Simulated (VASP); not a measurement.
```yaml
crystal:
  lattice:
    - [0.00000, 2.23626, 2.23626]
    - [2.23626, 0.00000, 2.23626]
    - [2.23626, 2.23626, 0.00000]
  atoms:
    - { symbol: Sc, position: [0.00000, 0.00000, 0.00000] }
    - { symbol: N, position: [0.50000, 0.50000, 0.50000] }
```

Method: PBEsol GGA, VASP's PBE PAW potentials (set 64) (plane waves; VASP 6.6.1). Settings: 520 eV cut-off, Gaussian smearing of 0.050 eV, potentials Sc_sv N.

**Question.** Predict the band gap (along the path) with the smallest direct gap where there is one.

**Answer.** 
```json
{
  "band gap (along the path)": "none (metal, semimetal or under 0.01 eV)"
}
```

Total energies compare only between runs with the same potentials, cut-off and functional.

The compound is ScN in the rock salt structure. It was relaxed first.
